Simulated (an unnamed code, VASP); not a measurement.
# GeCl2: VASP beside the unnamed code

One calculation is typed for both programs; each brings its own data sets. How far apart do they land? The cell is generated by rule, not measured, and may not be a known phase. The cell is taken from a series of runs on this material, whose earlier steps may have relaxed, scaled, displaced or heated it; both programs get it as it stands.

Calculated with the unnamed code; plane waves, with VASP 6.6.1 beside it; r2SCAN.

## (1) The structure

It takes space group P4_2/mnm (No. 136, tetragonal). The conventional cell has a = 6.314 Å, b = 6.314 Å, c = 4.073 Å, α = 90.00°, β = 90.00°, γ = 90.00°. Ge has 6 Cl at 2.68 to 2.72 Å nearest. Nearest to Cl lie 3 Ge at 2.68 to 2.72 Å. Farther neighbours and most contacts between anions are not listed.

## (2) the unnamed code: single point, r2SCAN, pair 1

The unnamed code runs on its default PAW (the set named soft_2) files.

A single point takes one fixed geometry, so differences don't come from the geometry; what else differs is listed under the comparison.

Input file input.yaml:

```yaml
crystal:
  lattice:
    - [6.3143, 0.0, 0.0]
    - [0.0, 6.3143, 0.0]
    - [0.0, 0.0, 4.07272]
  atoms:
    - { symbol: Ge, position: [0.0, 0.0, 0.0] }
    - { symbol: Ge, position: [0.5, 0.5, 0.5] }
    - { symbol: Cl, position: [0.305, 0.305, 0.0] }
    - { symbol: Cl, position: [0.695, 0.695, 0.0] }
    - { symbol: Cl, position: [0.805, 0.195, 0.5] }
    - { symbol: Cl, position: [0.195, 0.805, 0.5] }
kpoints:
  mp_grid: { grid: [4, 4, 4] }
hamiltonian:
  xc: r2scan
scf:
  occupations: { method: gaussian, width: 0.1 }
output:
  forces: true
  stress: true
  eigenvalues: true
```

The run is started by

```sh
> dft run input.yaml --threads 8 --pin off --max-ram 14336MiB --backend cpu --events-out ev --progress --plain --runs-dir out
```

Numbers of over 12 decimals in the logs are rounded to 6 here.

What it wrote:

```text
Engine: dft, aarch64-unknown-linux-gnu
Pseudopotentials: kind: paw
Pseudopotential: Ge, paw, valence charge 14, recommended cutoff 500 eV (meta_gga), Ge.paw
Pseudopotential: Cl, paw, valence charge 7, recommended cutoff 500 eV (meta_gga), Cl.paw
Functional definition: r2SCAN
  parameter k0 = 0.174
  parameter k1 = 0.065
  parameter a1 = 4.9479
  exchange = r2scan_x(k0 = k0, k1 = k1, a1 = a1)
  correlation = r2scan_c
Crystal: 6 atoms, lattice volume = 162.381 Å³
Basis set: ecut = 500 eV, 4147 PW (Γ), exchange–correlation on 192×192×120 points (64 copies of the dense FFT grid, shifted against one another)
Bands: 34, of which v1, the nominal top of the filled ones, is band 28 counted from 1 (27 counted from 0)
Symmetry: 16 space group operations
Space group: P42/mnm (ITA 136), of the structure as read, at distance tolerance 5.5e-5 Å
k-points: 18 of 64
Non-local potential: Ge, projectors of the file, l = 0: 2, l = 1: 2, l = 2: 3, l = 3: 1
Non-local potential: Cl, projectors of the file, l = 0: 2, l = 1: 2, l = 2: 2
PAW form: soft (Blöchl's): semilocal exchange-correlation on the pseudo side does not see the compensation charge
PAW frozen core: Ge, regenerated for the run's functional (the file was generated under x = pbe(κ = 0.804, μ = 0.219515), c = pbe(β = 0.066725))
PAW frozen core: Cl, regenerated for the run's functional (the file was generated under x = pbe(κ = 0.804, μ = 0.219515), c = pbe(β = 0.066725))
PAW one-centre angular grid: Ge, 590 points (default); XC on 160 Gauss nodes
PAW one-centre angular grid: Cl, 302 points (default); XC on 160 Gauss nodes
Initial density: superposition of atomic densities (neutral atoms: chi_scale 0, normalization atom), corrected by the library's trained network
Initial wavefunctions: pseudopotential atomic-orbital guess
Functional: x = r2scan, c = r2scan; τ floored in thin density (d = 2e-4 eV/Å³)
SCF iter   1: F=—  HF=-12944.663528 eV  |F-HF|=—  |Δ(HF+E_count)|=         —  Δρ=4.64e-3  dr2=1.82e-2  dr2_τ=7.39e-3  ethr=1.77e-3  ⟨swp⟩=6.0  Hψ=2464  notcnv=0
preconditioner: auto → Resta (q_TF=auto, 2.285 Å⁻¹)  ε∞=3.9  [insulator: Δε(μ)=2.458 eV  Ē_g=10.243 eV  σ=0.100 eV  W_gap=1.00  n_scr=38 (ndim 8)  ℏωp=17.5 eV  f_vac=0.117  D(μ)=0.00/eV (n_scr^D=0)  ε∞_Penn≈3.9]
SCF iter   2: F=—  HF=-12944.677036 eV  |F-HF|=—  |Δ(HF+E_count)|=   1.35e-2  Δρ=2.28e-3  dr2=6.68e-3  dr2_τ=1.26e-4  ethr=3.24e-5  ⟨swp⟩=2.0  Hψ=1307  notcnv=0  defer=17
SCF iter   3: F=—  HF=-12944.676905 eV  |F-HF|=—  |Δ(HF+E_count)|=   1.32e-4  Δρ=9.85e-4  dr2=1.28e-3  dr2_τ=2.85e-5  ethr=1.19e-5  ⟨swp⟩=1.7  Hψ=662  notcnv=0  defer=8
automatic band count: iteration 3 solves 33 bands in place of 34: the levels show a gap, and the empty bands left out lie too high to hold charge; the band table lists the bands solved (type scf.n_extra_bands for more)
SCF iter   4: F=—  HF=-12944.676926 eV  |F-HF|=—  |Δ(HF+E_count)|=   2.14e-5  Δρ=1.23e-4  dr2=1.51e-5  dr2_τ=9.81e-7  ethr=2.29e-6  ⟨swp⟩=2.0  Hψ=834  notcnv=0  defer=8
SCF iter   5: F=—  HF=-12944.677024 eV  |F-HF|=—  |Δ(HF+E_count)|=   9.84e-5  Δρ=2.89e-5  dr2=2.41e-6  dr2_τ=2.57e-7  ethr=2.70e-8  ⟨swp⟩=2.1  Hψ=916  notcnv=0  defer=8
SCF iter   6: F=—  HF=-12944.677025 eV  |F-HF|=—  |Δ(HF+E_count)|=   5.90e-7  Δρ=7.71e-6  dr2=1.89e-7  dr2_τ=8.55e-9  ethr=4.30e-9  ⟨swp⟩=2.0  Hψ=841  notcnv=0  defer=8
SCF iter   7: F=-12944.677025 eV  HF=-12944.677025 eV  |F-HF|=1.40e-8  |Δ(HF+E_count)|=   1.30e-7  Δρ=2.65e-6  dr2=1.66e-8  dr2_τ=6.53e-10  ethr=1.79e-10  ⟨swp⟩=7.7  Hψ=2440  notcnv=0
SCF 1 converged in 7 iterations: F = -12944.677025 eV  dr2 = 1.66e-8
  greatest PAW one-centre occupation: 0.998 electrons in one spin orbital (limit 2), on the Ge atom at site 0 (counted from 0), in its partial waves of l = 2
SCF converged after 7 iterations
Free energy (F): -12944.677025 eV
Harris-Foulkes:  -12944.677025 eV  (|F-HF|=1.40e-8)
Internal energy: -12944.677025 eV  (E = F + TS)
E sigma→0 (E₀):  -12944.677025 eV
Fermi energy:    4.025139 eV
--- Per-component energies (eV) ---
  E_band       = -560.616240
  E_kinetic    = 853.877042
  E_local      = -6694.561041  (includes V_loc(G=0)·N_el)
  E_nonlocal   = 937.644854
  E_hartree    = 2787.230487
  E_xc         = -550.330011
  E_vxc        = -669.013338  (∫ρ·V_xc dr)
  E_paw        = -6716.392320  (= ΣΔE_a)
  E_vpaw       = -599.266802  (= ΣTr[D̂ρ^β])
  E_aug_tail   = 0.000178  (compensation charges beyond the density's cutoff)
  E_vtau       = 36.240995  (kinetic-family band-sum trace: ∫τ·v_τ [+ j·A + Jᵃ·Aᵃ] dr)
  E_ewald      = -3559.429054
  E_core_change = -2.717159  (= ΣΔE_core)
  E_smearing   = -0.000000  (= −TS)
  E_closure    = 0.000000  (closes the sum)
  Σ components = -12944.677025   (vs F -12944.677025, Δ=0.00e0)
--- Forces (eV/Å), atoms counted from 1 ---
  atom   1  Ge     0.00000000    -0.00000000    -0.00000000
  atom   2  Ge     0.00000000    -0.00000000    -0.00000000
  atom   3  Cl    -0.11723217    -0.11723217     0.00000000
  atom   4  Cl     0.11723217     0.11723217    -0.00000000
  atom   5  Cl    -0.11723217     0.11723217    -0.00000000
  atom   6  Cl     0.11723217    -0.11723217     0.00000000
  max |Σ_I F_I| component: 2.78e-17 eV/Å
--- Stress (GPa, compression-positive) ---
       -0.749047      -0.000000       0.000000
       -0.000000      -0.749047       0.000000
        0.000000       0.000000      -1.143822
  P = ⅓ Tr σ = -0.8806 GPa (-8.806 kbar)
--- Band table (eV; the first three rows and the last of 18) ---
  k-point 0: bands = [... 24 lower, 0.9881, 0.9881, 1.3391, 2.4876, 5.2639, 5.2639, 6.0978, 7.6715, ... 1 higher]
  k-point 1: bands = [... 24 lower, 0.8505, 1.1080, 1.3256, 2.7865, 6.3735, 6.3989, 6.3989, 7.7111, ... 1 higher]
  k-point 2: bands = [... 24 lower, 0.5512, 0.5512, 2.1301, 2.1301, 7.0307, 7.0307, 7.6879, 7.6879, ... 1 higher]
  k-point 17: bands = [... 24 lower, 0.8224, 0.8224, 1.6657, 1.6657, 6.8973, 6.8973, 7.4484, 7.4484, ... 1 higher]
```

Wall time 3.2 s (8 threads of Arm Neoverse N1, shared host); peak memory 0.95 GiB.

The run ends at a pressure of -0.88 GPa, with forces up to 0.17 eV/Å.

## (3) VASP: single point, r2SCAN, pair 1

The same cell, functional, mesh and smearing now go to VASP, with its own data sets.

Lines of VASP's logs that name or quote its potential files are left out.

Input file INCAR:

```
SYSTEM = GeCl2
PREC = Accurate
ENCUT = 550
EDIFF = 1E-06
NELM = 120
ISMEAR = 0
SIGMA = 0.1
LREAL = .FALSE.
ALGO = Normal
METAGGA = R2SCAN
LASPH = .TRUE.
NBANDS = 34
LORBIT = 11
LWAVE = .FALSE.
LCHARG = .FALSE.
ISIF = 2
GGA_COMPAT = .FALSE.
EFERMI = MIDGAP
LMIXTAU = .TRUE.
KPAR = 2
```

Input file POSCAR:

```
GeCl2
1.0
    6.3143000000      0.0000000000      0.0000000000
    0.0000000000      6.3143000000      0.0000000000
    0.0000000000      0.0000000000      4.0727200000
Ge Cl
2 4
Direct
    0.0000000000      0.0000000000      0.0000000000
    0.5000000000      0.5000000000      0.5000000000
    0.3050000000      0.3050000000      0.0000000000
    0.6950000000      0.6950000000      0.0000000000
    0.8050000000      0.1950000000      0.5000000000
    0.1950000000      0.8050000000      0.5000000000
```

Input file KPOINTS:

```
Automatic mesh
0
Gamma
4 4 4
0 0 0
```

Potentials, in the order of the species: Ge_d and Cl (PBE family, release 64).

The run is started by

```sh
> mpirun -np 2 vasp_std
```

What it wrote:

```text
[banner, memory and clock lines left out]
running    2 mpi-ranks, on    1 nodes
 distrk:  each k-point on    1 cores,    2 groups
 distr:  one band on    1 cores,    1 groups

 POSCAR found type information on POSCAR GeCl
 POSCAR found :  2 types and       6 ions
|                                                                             |
|               ----> ADVICE to this user running VASP <----                  |
|                                                                             |
|     You enforced a specific xc type in the INCAR file but a different       |
|     [... a line on the potential file left out ...]
|     I HOPE YOU KNOW WHAT YOU ARE DOING!                                     |
|                                                                             |

 LDA part: xc-table for (None), standard interpolation
 POSCAR, INCAR and KPOINTS ok, starting setup
 FFT: planning ... GRIDC
 FFT: planning ... GRID_SOFT
 FFT: planning ... GRID
 WAVECAR not read
 entering main loop
       N       E                     dE             d eps       ncg     rms          rms(c)
DAV:   1     0.569805149146E+03    0.56981E+03   -0.27526E+04  1520   0.292E+03
DAV:   2     0.441012494240E+02   -0.52570E+03   -0.51097E+03  1368   0.783E+02
DAV:   3    -0.611237534623E+02   -0.10523E+03   -0.10188E+03  1474   0.202E+02
DAV:   4    -0.677413910388E+02   -0.66176E+01   -0.65791E+01  1488   0.609E+01
DAV:   5    -0.679356555576E+02   -0.19426E+00   -0.19366E+00  1542   0.104E+01    0.803E+00
DAV:   6    -0.616626720246E+02    0.62730E+01   -0.29810E+00  1564   0.153E+01    0.584E+00
DAV:   7    -0.547316159640E+02    0.69311E+01   -0.22340E+00  1346   0.723E+00    0.167E+00
DAV:   8    -0.563264997207E+02   -0.15949E+01   -0.10333E+00  1432   0.547E+00    0.134E+00
DAV:   9    -0.565949529331E+02   -0.26845E+00   -0.26295E-01  1394   0.357E+00    0.125E+00
DAV:  10    -0.567137599833E+02   -0.11881E+00   -0.11810E-01  1234   0.293E+00    0.438E-01
DAV:  11    -0.565015396327E+02    0.21222E+00   -0.18883E-01  1224   0.358E+00    0.324E-01
DAV:  12    -0.566172150832E+02   -0.11568E+00   -0.25306E-02  1240   0.127E+00    0.193E-01
DAV:  13    -0.566382409029E+02   -0.21026E-01   -0.72588E-03  1240   0.716E-01    0.168E-01
DAV:  14    -0.566290206193E+02    0.92203E-02   -0.55072E-03  1224   0.692E-01    0.113E-01
DAV:  15    -0.566398157387E+02   -0.10795E-01   -0.24005E-03  1224   0.406E-01    0.111E-01
DAV:  16    -0.566402313500E+02   -0.41561E-03   -0.22620E-04  1308   0.125E-01    0.795E-02
DAV:  17    -0.566402657754E+02   -0.34425E-04   -0.60372E-05  1260   0.761E-02    0.415E-02
DAV:  18    -0.566402878768E+02   -0.22101E-04   -0.25820E-05  1224   0.472E-02    0.291E-02
DAV:  19    -0.566403056836E+02   -0.17807E-04   -0.53919E-06  1084   0.195E-02    0.239E-02
DAV:  20    -0.566403097050E+02   -0.40214E-05   -0.11522E-06   842   0.931E-03    0.120E-02
DAV:  21    -0.566403101450E+02   -0.44001E-06   -0.63024E-07   770   0.746E-03
   1 F= -.56640310E+02 E0= -.56640310E+02  d E =-.408565E-69
```

OUTCAR, selected parts (step 3):

```text
ion  position               nearest neighbor table
   1  0.000  0.000  0.000-   5 2.68   6 2.68   5 2.68   6 2.68   3 2.72   4 2.72
   2  0.500  0.500  0.500-   3 2.68   4 2.68   3 2.68   4 2.68   5 2.72   6 2.72
   3  0.305  0.305  0.000-   2 2.68   2 2.68   1 2.72
   4  0.695  0.695  0.000-   2 2.68   2 2.68   1 2.72
   5  0.805  0.195  0.500-   1 2.68   1 2.68   2 2.72
   6  0.195  0.805  0.500-   1 2.68   1 2.68   2 2.72

  LATTYP: Found a simple tetragonal cell.
 ALAT       =     6.3143000000
 C/A-ratio  =     0.6449994457

 Subroutine GETGRP returns: Found 16 space group operations
 (whereof  8 operations were pure point group operations)

The static configuration has the point symmetry D_2h.
 The point group associated with its full space group is D_4h.

 Found     18 irreducible k-points:

   k-points           NKPTS =     18   k-points in BZ     NKDIM =     18   number of bands    NBANDS=     34

   dimension x,y,z NGX =    48 NGY =   48 NGZ =   32
   dimension x,y,z NGXF=    96 NGYF=   96 NGZF=   64

   ENCUT  =  550.0 eV  40.42 Ry    6.36 a.u.  12.07 12.07  7.79*2*pi/ulx,y,z

   NELECT =      56.0000    total number of electrons

 k-points in reciprocal lattice and weights: Automatic mesh
   0.00000000  0.00000000  0.00000000       0.016
   0.25000000  0.00000000  0.00000000       0.062
   0.50000000  0.00000000  0.00000000       0.031
   0.25000000  0.25000000  0.00000000       0.062
   0.50000000  0.25000000  0.00000000       0.062
   0.50000000  0.50000000  0.00000000       0.016
   0.00000000  0.00000000  0.25000000       0.031
   0.25000000  0.00000000  0.25000000       0.125
   0.50000000  0.00000000  0.25000000       0.062
[...]
0.50000000  0.25000000  0.50000000       0.062
   0.50000000  0.50000000  0.50000000       0.016

 average (electrostatic) potential at core
       1 -83.1456       2 -83.1456       3 -97.0097       4 -97.0097       5 -97.0097
       6 -97.0097

 E-fermi :   2.2703

 k-point     1 :       0.0000    0.0000    0.0000
  band No.  band energies     occupation
    ...
     24      -1.4185      2.00000
     25      -0.7719      2.00000
     26      -0.7719      2.00000
     27      -0.4222      2.00000
     28       0.7318      2.00000
     29       3.5118      0.00000
     30       3.5118      0.00000
     31       4.3560      0.00000
     32       5.9220      0.00000
     33       5.9220      0.00000
    ...

 k-point     2 :       0.2500    0.0000    0.0000
  band No.  band energies     occupation
    ...
     24      -1.3293      2.00000
     25      -0.7819      2.00000
     26      -0.7752      2.00000
     27      -0.5373      2.00000
     28       0.4627      2.00000
     29       3.7063      0.00000
     30       3.7639      0.00000
     31       4.6105      0.00000
     32       5.5295      0.00000
     33       5.5403      0.00000
    ...

 k-point     3 :       0.5000    0.0000    0.0000
  band No.  band energies     occupation
    ...
     24      -1.3246      2.00000
     25      -0.7856      2.00000
     26      -0.7856      2.00000
     27      -0.2395      2.00000
     28      -0.2395      2.00000
     29       4.0621      0.00000
     30       4.0621      0.00000
     31       5.0779      0.00000
     32       5.0779      0.00000
     33       5.2695      0.00000
    ...

  Total       -0.8701599     -0.8701599     -1.2715898      0.0000000      0.0000000      0.0000000
  in kB       -8.5856797     -8.5856797    -12.5465011      0.0000000      0.0000000      0.0000000
  external PRESSURE =      -9.9059535 kB  Pullay stress =       0.0000000 kB

  energy-cutoff  :      550.00
  volume of cell :      162.38
      direct lattice vectors                 reciprocal lattice vectors
     6.314300000  0.000000000  0.000000000     0.158370682  0.000000000  0.000000000
     0.000000000  6.314300000  0.000000000     0.000000000  0.158370682  0.000000000
     0.000000000  0.000000000  4.072720000     0.000000000  0.000000000  0.245536153

 POSITION                                       TOTAL-FORCE (eV/Angst)
 -----------------------------------------------------------------------------------
      0.00000      0.00000      0.00000         0.000000      0.000000      0.000000
      3.15715      3.15715      2.03636         0.000000      0.000000      0.000000
      1.92586      1.92586      0.00000        -0.116491     -0.116491      0.000000
      4.38844      4.38844      0.00000         0.116491      0.116491      0.000000
      5.08301      1.23129      2.03636        -0.116491      0.116491      0.000000
      1.23129      5.08301      2.03636         0.116491     -0.116491      0.000000
 -----------------------------------------------------------------------------------
    total drift:                                0.000000     -0.000000     -0.000000

  FREE ENERGIE OF THE ION-ELECTRON SYSTEM (eV)
  ---------------------------------------------------
  free  energy   TOTEN  =       -56.6403101450 eV

  energy  without entropy=      -56.6403101450  energy(sigma->0) =      -56.64031014

 total charge
# of ion       s       p       d       tot
------------------------------------------
    1        1.423   0.484  10.019  11.926
    2        1.423   0.484  10.019  11.926
    3        1.613   3.517   0.000   5.130
    4        1.613   3.517   0.000   5.130
    5        1.613   3.517   0.000   5.130
    6        1.613   3.517   0.000   5.130
--------------------------------------------------
tot          9.298  15.037  20.039  44.373

[... 3 further parts left out ...]
```

The run ends at a pressure of -0.99 GPa, with forces up to 0.16 eV/Å.

## (4) Side by side

Known differences besides the potentials themselves: VASP keeps PBE cores, the unnamed code makes them for the functional; the cutoff is 500 eV in the unnamed code and 550 eV in VASP. Total energies have different zeros and are not compared.

Both answers:

```csv
quantity,unnamed code,VASP,difference
pressure (GPa),-0.88,-0.99,+0.11
gap on the k mesh (eV),2.477,2.483,-0.006
```

Forces (eV/Å; atoms numbered as in POSCAR):

```csv
atom,"unnamed code x, y, z","VASP x, y, z"
Ge1,"0.000, 0.000, 0.000","0.000, 0.000, 0.000"
Ge2,"0.000, 0.000, 0.000","0.000, 0.000, 0.000"
Cl3,"-0.117, -0.117, 0.000","-0.116, -0.116, 0.000"
Cl4,"0.117, 0.117, 0.000","0.116, 0.116, 0.000"
Cl5,"-0.117, 0.117, 0.000","-0.116, 0.116, 0.000"
Cl6,"0.117, -0.117, 0.000","0.116, -0.116, 0.000"
```

The forces differ by 0.5 meV/Å r.m.s., which is 0.6 % of the r.m.s. force of 0.078 eV/Å (both taken over all components). A gap on the mesh is an upper bound, since the band edges may lie between its points.

## (5) VASP: single point, r2SCAN, pair 2

A single point takes one fixed geometry, so differences don't come from the geometry; what else differs is listed under the comparison. The cell compared in this pair holds 157.62 Å³, against 162.38 Å³ for the pair before.

Edit INCAR of step 3 so:

```diff
@@ -6,3 +6,3 @@
 ISMEAR = 0
-SIGMA = 0.1
+SIGMA = 0.02
 LREAL = .FALSE.
```

Input file POSCAR:

```
GeCl2
1.0
    6.3207850091      0.0000000000      0.0000000000
    0.0000000000      6.3207850091      0.0000000000
    0.0000000000      0.0000000000      3.9452370847
Ge Cl
2 4
Direct
    0.0000000000      0.0000000000      0.0000000000
    0.5000000000      0.5000000000      0.5000000000
    0.2986439101      0.2986439101      0.0000000000
    0.7013560899      0.7013560899      0.0000000000
    0.7986439101      0.2013560899      0.5000000000
    0.2013560899      0.7986439101      0.5000000000
```

Input file KPOINTS:

```
Automatic mesh
0
Gamma
4 4 8
0 0 0
```

The run is started by

```sh
> mpirun -np 2 vasp_std
```

What it wrote:

```text
[banner, memory and clock lines left out]
running    2 mpi-ranks, on    1 nodes
[...]
[... a notice as in an earlier step ...]

 LDA part: xc-table for (None), standard interpolation
 POSCAR, INCAR and KPOINTS ok, starting setup
[...]
entering main loop
       N       E                     dE             d eps       ncg     rms          rms(c)
DAV:   1     0.567977513412E+03    0.56798E+03   -0.27669E+04  2594   0.302E+03
DAV:   2     0.477778584131E+02   -0.52020E+03   -0.50565E+03  2224   0.815E+02
DAV:   3    -0.610866628546E+02   -0.10886E+03   -0.10719E+03  2494   0.205E+02
DAV:   4    -0.677054571129E+02   -0.66188E+01   -0.65878E+01  2432   0.614E+01
[...]
DAV:  19    -0.566806078702E+02   -0.83216E-05   -0.31595E-06  1872   0.143E-02    0.366E-02
DAV:  20    -0.566806120554E+02   -0.41852E-05   -0.90615E-07  1200   0.769E-03    0.195E-02
DAV:  21    -0.566806128436E+02   -0.78819E-06   -0.73840E-07  1294   0.817E-03
   1 F= -.56680613E+02 E0= -.56680613E+02  d E =0.000000E+00
```

From OUTCAR (step 5):

```text
  Total       -0.1158343     -0.1158343     -0.1380902     -0.0000000      0.0000000      0.0000000
  in kB       -1.1774233     -1.1774233     -1.4036484     -0.0000000      0.0000000      0.0000000
  external PRESSURE =      -1.2528317 kB  Pullay stress =       0.0000000 kB

 POSITION                                       TOTAL-FORCE (eV/Angst)
 -----------------------------------------------------------------------------------
      0.00000      0.00000      0.00000         0.000000      0.000000      0.000000
      3.16039      3.16039      1.97262         0.000000      0.000000      0.000000
      1.88766      1.88766      0.00000         0.001555      0.001555     -0.000000
      4.43312      4.43312      0.00000        -0.001555     -0.001555      0.000000
      5.04806      1.27273      1.97262         0.001555     -0.001555      0.000000
      1.27273      5.04806      1.97262        -0.001555      0.001555     -0.000000
 -----------------------------------------------------------------------------------
    total drift:                               -0.000000     -0.000000     -0.000000

  FREE ENERGIE OF THE ION-ELECTRON SYSTEM (eV)
  ---------------------------------------------------
  free  energy   TOTEN  =       -56.6806128436 eV

  energy  without entropy=      -56.6806128436  energy(sigma->0) =      -56.68061284

[... 3 further parts left out ...]
[key lines of the parts left out:]
E-fermi :   2.5909
```

The run ends at a pressure of -0.13 GPa, with forces up to 0.0022 eV/Å.

[end of part 1 of 2]

[Lines on the potential files, build, host, timing and source positions are cut from VASP's logs without a mark.]

[Logs are printed without paths, hosts, clocks, repeated set-up lines and the standing remarks that a program may print on its own settings, such as how far it seeks lower states.]

[Hosts, paths, dates, database ids (printed as entryN), source tags and the programs' standing remarks are cut or masked in the printed files.]

[VASP runs that did not converge can be left out without a line of their own.]
